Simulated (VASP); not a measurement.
# BaCuSn2 (P-3m1) in VASP: notebook

Runs on BaCuSn2. Level: PBEsol. Tasks: single point.

Program: VASP 6.6.1. These are calculated values, not measurements. Logs are shortened: lines on timing, memory, paths and dates and some standing lists are left out, and cuts for length are marked.

## Step 1: The crystal as given

The structure is trigonal, space group P-3m1 (No. 164). Conventional cell: a = 4.027 Å, b = 4.027 Å, c = 7.312 Å, α = 90.00°, β = 90.00°, γ = 120.00°. Ba (site symmetry -3m) is surrounded by 6 Sn at 3.03 Å. Cu (site symmetry -3m) has 6 Sn at 2.89 Å as nearest neighbours. Sn (site symmetry 3m) has 3 Cu at 2.89 Å and 3 Ba at 3.03 Å as nearest neighbours.

The cell was built by a generator and needn't be a form met in nature.

## Step 2: Single point, PBEsol

Input file INCAR:

```
PREC = Accurate
ENCUT = 520
EDIFF = 1E-7
ISMEAR = 0
SIGMA = 0.1
LREAL = F
LASPH = T
NELM = 100
ALGO = Normal
ISIF = 2
LWAVE = F
LCHARG = F
GGA = PS
NBANDS = 32
```

Input file KPOINTS:

```
Automatic mesh
0
Gamma
  6 6 4
```

Input file POSCAR:

```
BaCuSn2
1.0
    4.0267423450      0.0000000000      0.0000000000
   -2.0133711726      3.4872611653      0.0000000000
    0.0000000000      0.0000000000      7.3119348833
Ba Cu Sn
1 1 2
Direct
    0.0000000000      0.0000000000      0.5000000000
    0.0000000000      0.0000000000      0.0000000000
    0.3333333333      0.6666666667      0.2350000000
    0.6666666667      0.3333333333      0.7650000000
```

Potentials or basis: VASP PAW PBE potentials, release 64 (Ba_sv, Cu, Sn_d).

Command:

```
$ cat potpaw_PBE.64/Ba_sv/POTCAR potpaw_PBE.64/Cu/POTCAR potpaw_PBE.64/Sn_d/POTCAR > POTCAR
$ mpirun -np 1 vasp_std > vasp.out
```

OUTCAR:

```text
PREC = Accurate
   ENCUT = 520
   EDIFF = 1E-7
   ISMEAR = 0
   LREAL = F
   LASPH = T
   NELM = 100
   ISIF = 2
   GGA = PS

 ion  position               nearest neighbor table
   1  0.000  0.000  0.500-   3 3.03   4 3.03   4 3.03   3 3.03   4 3.03   3 3.03   2 3.66   2 3.66

   2  0.000  0.000  0.000-   3 2.89   4 2.89   4 2.89   3 2.89   4 2.89   3 2.89   1 3.66   1 3.66

   3  0.333  0.667  0.235-   2 2.89   2 2.89   2 2.89   1 3.03   1 3.03   1 3.03
   4  0.667  0.333  0.765-   2 2.89   2 2.89   2 2.89   1 3.03   1 3.03   1 3.03

  LATTYP: Found a hexagonal cell.
 ALAT       =     4.0267423450
 C/A-ratio  =     1.8158437409

  Lattice vectors:

 A1 = (   4.0267423450,   0.0000000000,   0.0000000000)
 A2 = (  -2.0133711726,   3.4872611653,   0.0000000000)
 A3 = (   0.0000000000,   0.0000000000,   7.3119348833)

Analysis of symmetry for initial positions (statically):
=====================================================================
 Subroutine PRICEL returns:
 Original cell was already a primitive cell.

 Routine SETGRP: Setting up the symmetry group for a
 hexagonal supercell.

 Subroutine GETGRP returns: Found 12 space group operations
 (whereof 12 operations were pure point group operations)
 out of a pool of 24 trial point group operations.

The static configuration has the point symmetry D_3d.

Analysis of symmetry for dynamics (positions and initial velocities):
=====================================================================
 Subroutine PRICEL returns:
 Original cell was already a primitive cell.

 Routine SETGRP: Setting up the symmetry group for a
 hexagonal supercell.

 Subroutine GETGRP returns: Found 12 space group operations
 (whereof 12 operations were pure point group operations)
 out of a pool of 24 trial point group operations.

The dynamic configuration has the point symmetry D_3d.

 Subroutine INISYM returns: Found 12 space group operations
 (whereof 12 operations are pure point group operations),
 and found     1 'primitive' translations

----------------------------------------------------------------------------------------

                                     Primitive cell

  volume of cell :     102.6764

  direct lattice vectors                    reciprocal lattice vectors
     4.026742345  0.000000000  0.000000000     0.248339703  0.143378995  0.000000000
    -2.013371173  3.487261165  0.000000000     0.000000000  0.286757989  0.000000000
     0.000000000  0.000000000  7.311934883     0.000000000  0.000000000  0.136762706

  length of vectors
     4.026742345  4.026742345  7.311934883     0.286757989  0.286757989  0.136762706

  position of ions in fractional coordinates (direct lattice)
     0.000000000  0.000000000  0.500000000
     0.000000000  0.000000000  0.000000000
     0.333333333  0.666666667  0.235000000
     0.666666667  0.333333333  0.765000000

  ion indices of the primitive-cell ions
   primitive index   ion index
                 1           1
                 2           2
                 3           3
                 4           4

----------------------------------------------------------------------------------------

 KPOINTS: Automatic mesh

Automatic generation of k-mesh.
 Grid dimensions read from file:
 generate k-points for:    6    6    4

 Generating k-lattice:

  Cartesian coordinates                     Fractional coordinates (reciprocal lattice)
     0.041389951  0.023896499  0.000000000     0.166666667  0.000000000  0.000000000
     0.000000000  0.047792998  0.000000000     0.000000000  0.166666667  0.000000000
     0.000000000  0.000000000  0.034190676     0.000000000  0.000000000  0.250000000

  Length of vectors
     0.047792998  0.047792998  0.034190676

  Shift w.r.t. Gamma in fractional coordinates (k-lattice)
     0.000000000  0.000000000  0.000000000

 Subroutine IBZKPT returns following result:
 ===========================================

 Found     24 irreducible k-points:

 Following reciprocal coordinates:
            Coordinates               Weight
  0.000000  0.000000  0.000000      1.000000
  0.166667 -0.000000  0.000000      6.000000
  0.333333 -0.000000  0.000000      6.000000
  0.500000 -0.000000  0.000000      3.000000
  0.166667  0.166667  0.000000      6.000000
  0.333333  0.166667  0.000000     12.000000
[... 16 lines left out ...]
  0.333333  0.166667  0.500000     12.000000
  0.333333  0.333333  0.500000      2.000000
   k-points           NKPTS =     24   k-points in BZ     NKDIM =     24   number of bands    NBANDS=     32
   number of dos      NEDOS =    301   number of ions     NIONS =      4
   total plane-waves  NPLWV =  48600
   dimension x,y,z NGX =    30 NGY =   30 NGZ =   54
   dimension x,y,z NGXF=    60 NGYF=   60 NGZF=  108
   ions per type =               1   1   2
   NGX,Y,Z   is equivalent  to a cutoff of  12.39, 12.39, 12.28 a.u.
   NGXF,Y,Z  is equivalent  to a cutoff of  24.77, 24.77, 24.56 a.u.
 SYSTEM =  unknown system
   PREC   = accura    normal or accurate (medium, high low for compatibility)
   ISTART =      0    job   : 0-new  1-cont  2-samecut
   ICHARG =      2    charge: 1-file 2-atom 10-const
   ISPIN  =      1    spin polarized calculation?
   LNONCOLLINEAR =      F non collinear calculations
   LSORBIT =      F    spin-orbit coupling
   LASPH  =      T    aspherical Exc in radial PAW
   ENCUT  =  520.0 eV  38.22 Ry    6.18 a.u.   7.49  7.49 13.60*2*pi/ulx,y,z
   NELM   =    100;   NELMIN=  2; NELMDL= -5     # of ELM steps
   EDIFF  = 0.1E-06   stopping-criterion for ELM
   LREAL  =      F    real-space projection
   EDIFFG = 0.1E-05   stopping-criterion for IOM
   NSW    =      0    number of steps for IOM
   IBRION =     -1    ionic relax: 0-MD 1-quasi-New 2-CG
   NFREE  =      0    steps in history (QN), initial steepest desc. (CG)
   ISIF   =      2    stress and relaxation
   ISYM   =      2    0-nonsym 1-usesym 2-fastsym
   POTIM  = 0.5000    time-step for ionic-motion
   TEBEG  =    0.0;   TEEND  =   0.0 temperature during run
   PSTRESS=    0.0 pullay stress
   NELECT =      49.0000    total number of electrons
   NUPDOWN=      -1.0000    fix difference up-down
   EMIN   =  10.00;   EMAX   =-10.00  energy-range for DOS
   EFERMI =   0.00;   METHOD = LEGACY
   ISMEAR =     0;   SIGMA  =   0.10  broadening in eV -4-tet -1-fermi 0-gaus
   EFERMI_NEDOS =   21; number of points for ismear=-14 and -15
   IALGO  =     38    algorithm
   IMIX   =      4    mixing-type and parameters
     AMIX     =   0.40;   BMIX     =  1.00
     AMIX_MAG =   1.60;   BMIX_MAG =  1.00
  volume/ion in A,a.u.               =      25.67       173.22
  Fermi-wavevector in a.u.,A,eV,Ry     =   1.279332  2.417587 22.268530  1.636691
  Thomas-Fermi vector in A             =   2.411824
   LORBIT       =      0    0 simple, 1 ext, 2 COOP (PROOUT), +10 PAW based schemes
   GGA     = PS    functional components
   LHFCALC =     F    Hartree Fock is set to
   AEXX    =    0.0000 exact exchange contribution
   IVDW    =     0    specifies the selected vdW correction
   LEPSILON=     F    determine dielectric tensor
   LRPA    =     F    only Hartree local field effects (RPA)
 non-spin polarized calculation
 Gauss-broadening in eV      SIGMA  =   0.10
  energy-cutoff  :      520.00
  volume of cell :      102.68
 maximum number of plane-waves:      2785
 NGX is ok and might be reduce to    30
   NGX = 15   NGY = 15   NGZ = 27

 number of electron      49.0000005 magnetization

 Free energy of the ion-electron system (eV)
  ---------------------------------------------------
  ext. energy  EPLUGINS =         0.00000000
  ---------------------------------------------------
  free energy    TOTEN  =       -13.08726794 eV

  energy without entropy =      -13.07011872  energy(sigma->0) =      -13.07869333

 E-fermi :   5.9397     XC(G=0): -10.3777

 val. band max:        5.9054638988   @ k =   0.1667   0.1667   0.5000
 cond. band min:       5.9714407864   @ k =   0.1667   0.1667   0.2500
 fundamental gap:      0.0659768876
 Fermi energy:         5.9396627832

 k-point     1 :       0.0000    0.0000    0.0000
  band No.  band energies     occupation
      1     -21.5094      2.00000
      2     -15.3605      2.00000
      3     -15.3605      2.00000
      4     -15.3589      2.00000
      5     -15.3589      2.00000
      6     -15.3309      2.00000
[... 24 lines left out ...]
     31      11.2944      0.00000
     32      11.9013      0.00000

 k-point     2 :       0.1667   -0.0000    0.0000
  band No.  band energies     occupation
      1     -21.4799      2.00000
      2     -15.3663      2.00000
      3     -15.3643      2.00000
      4     -15.3534      2.00000
      5     -15.3524      2.00000
      6     -15.3333      2.00000
[... 24 lines left out ...]
     31      11.2108      0.00000
     32      11.6306      0.00000

 k-point     3 :       0.3333   -0.0000    0.0000
  band No.  band energies     occupation
      1     -21.4198      2.00000
      2     -15.3756      2.00000
      3     -15.3688      2.00000
      4     -15.3470      2.00000
      5     -15.3423      2.00000
      6     -15.3393      2.00000
[... 24 lines left out ...]
     31      10.6373      0.00000
     32      12.6259      0.00000

 k-point     4 :       0.5000   -0.0000    0.0000
  band No.  band energies     occupation
      1     -21.3893      2.00000
      2     -15.3800      2.00000
      3     -15.3710      2.00000
      4     -15.3458      2.00000
      5     -15.3432      2.00000
      6     -15.3359      2.00000
[... 24 lines left out ...]
     31      11.7770      0.00000
     32      12.2628      0.00000

 k-point     5 :       0.1667    0.1667    0.0000
  band No.  band energies     occupation
      1     -21.4350      2.00000
      2     -15.3750      2.00000
      3     -15.3598      2.00000
      4     -15.3564      2.00000
      5     -15.3421      2.00000
      6     -15.3340      2.00000
[... 584 lines left out ...]
     31      11.6909      0.00000
     32      12.1990      0.00000

 k-point    22 :       0.1667    0.1667    0.5000
  band No.  band energies     occupation
      1     -21.4349      2.00000
      2     -15.3716      2.00000
      3     -15.3639      2.00000
      4     -15.3552      2.00000
      5     -15.3412      2.00000
      6     -15.3346      2.00000
[... 24 lines left out ...]
     31      10.8165      0.00000
     32      11.7393      0.00000

 k-point    23 :       0.3333    0.1667    0.5000
  band No.  band energies     occupation
      1     -21.3893      2.00000
      2     -15.3820      2.00000
      3     -15.3654      2.00000
      4     -15.3602      2.00000
      5     -15.3345      2.00000
      6     -15.3317      2.00000
[... 24 lines left out ...]
     31      11.8116      0.00000
     32      12.7406      0.00000

 k-point    24 :       0.3333    0.3333    0.5000
  band No.  band energies     occupation
      1     -21.3740      2.00000
      2     -15.3800      2.00000
      3     -15.3681      2.00000
      4     -15.3681      2.00000
      5     -15.3243      2.00000
      6     -15.3231      2.00000
[... 24 lines left out ...]
     31      11.4684      0.00000
     32      14.1056      0.00000

------------------------ aborting loop because EDIFF is reached ----------------------------------------

  FORCE on cell =-STRESS in cart. coord.  units (eV):
  Direction    XX          YY          ZZ          XY          YZ          ZX
  --------------------------------------------------------------------------------------
  -------------------------------------------------------------------------------------
  Total        4.7117272      4.7117272      6.2793002     -0.0000000      0.0000000      0.0000000
  in kB       73.5224705     73.5224705     97.9831050     -0.0000000      0.0000000      0.0000000
  external PRESSURE =      81.6760154 kB  Pullay stress =       0.0000000 kB

 VOLUME and BASIS-vectors are now :
 -----------------------------------------------------------------------------
  energy-cutoff  :      520.00
  volume of cell :      102.68
      direct lattice vectors                 reciprocal lattice vectors
     4.026742345  0.000000000  0.000000000     0.248339703  0.143378995  0.000000000
    -2.013371173  3.487261165  0.000000000     0.000000000  0.286757989  0.000000000
     0.000000000  0.000000000  7.311934883     0.000000000  0.000000000  0.136762706

 POSITION                                       TOTAL-FORCE (eV/Angst)
 -----------------------------------------------------------------------------------
      0.00000      0.00000      3.65597         0.000000      0.000000      0.000000
      0.00000      0.00000      0.00000         0.000000      0.000000      0.000000
     -0.00000      2.32484      1.71830         0.000000      0.000000     -3.776683
      2.01337      1.16242      5.59363        -0.000000     -0.000000      3.776683
 -----------------------------------------------------------------------------------
    total drift:                               -0.000000      0.000000     -0.000000

  FREE ENERGIE OF THE ION-ELECTRON SYSTEM (eV)
  ---------------------------------------------------
  free  energy   TOTEN  =       -13.0872679389 eV

  energy  without entropy=      -13.0701187165  energy(sigma->0) =      -13.07869333
```

It took 86 s on 1 thread of Intel Xeon 6975P-C (Granite Rapids), shared host; peak memory 0.26 GiB.

What came out:

```yaml
Free_energy: -13.0873 eV
Pressure: 8.2 GPa
Largest_force: 3.777 eV/Å
Band_gap_on_the_k_mesh: none (metal or under the smearing width)
```

Forces on the atoms (eV/Å):
```
Ba   0.000  0.000  0.000
Cu   0.000  0.000  0.000
Sn   0.000  0.000 -3.777
Sn   0.000  0.000  3.777
```

Caveat: the PAW data sets were made with another functional, which shifts forces and pressure a little. Spin-orbit coupling is left out, which matters for the levels of Ba.

## Step 3: Single point, PBEsol

This run uses another cell than the first one, of 28.43 Å³/atom, 1.107 times its volume.

Input file INCAR:

```
ALGO = Fast
EDIFF = 1E-6
ENCUT = 520
GGA = PS
ISIF = 2
ISMEAR = 0
LASPH = T
LCHARG = F
LREAL = F
LWAVE = F
NBANDS = 32
NELM = 100
PREC = Accurate
SIGMA = 0.1
```

Input file KPOINTS:

```
k-points
0
Gamma
  6 6 4
```

Input file POSCAR:

```
BaCuSn2
1.0
    4.3332946568      0.0000000001      0.0000000000
   -2.1666473284      3.7527432548      0.0000000000
    0.0000000000      0.0000000000      6.9923823078
Ba Cu Sn
1 1 2
Direct
    0.0000000000      0.0000000000      0.5000000000
    0.0000000000      0.0000000000      0.0000000000
    0.3333333333      0.6666666667      0.1372578886
    0.6666666667      0.3333333333      0.8627421114
```

Potentials or basis: VASP PAW PBE potentials, release 64 (Ba_sv, Cu, Sn_d).

Command:

```
$ cat potpaw_PBE.64/Ba_sv/POTCAR potpaw_PBE.64/Cu/POTCAR potpaw_PBE.64/Sn_d/POTCAR > POTCAR
$ mpirun -np 1 vasp_std > vasp.out
```

Wall time 72 s (1 thread of Intel Xeon 6975P-C (Granite Rapids), shared host); peak memory 0.28 GiB.

Results (log left out):

* Free energy: -15.9925 eV
* Pressure: 0.3 GPa
* Largest force: 0.027 eV/Å
* Band gap on the k mesh: none (metal or under the smearing width)

Forces in eV/Å, atoms in the order of the input:
```
Ba   0.000  0.000  0.000
Cu   0.000  0.000  0.000
Sn   0.000  0.000 -0.027
Sn   0.000  0.000  0.027
```

Levels at points of the mesh, in eV from the Fermi level:
| k point | band 21 | band 22 | band 23 | band 24 | band 25 | band 26 | band 27 | band 28 |
| --- | --- | --- | --- | --- | --- | --- | --- | --- |
| (0.00, 0.00, 0.00) | -3.55 | -2.58 | 0.59 | 0.59 | 1.13 | 1.13 | 1.56 | 1.94 |
| (0.50, 0.00, 0.00) | -3.57 | -2.86 | -1.97 | -1.91 | -0.45 | 0.53 | 0.56 | 1.31 |
| (0.00, 0.00, 0.50) | -3.54 | -0.88 | -0.61 | 0.43 | 0.43 | 1.31 | 1.31 | 1.72 |
| (0.50, 0.00, 0.50) | -3.46 | -3.07 | -2.55 | -2.16 | -0.65 | 0.34 | 1.00 | 2.86 |

Caveat: the PAW data sets were made with another functional, which shifts forces and pressure a little.
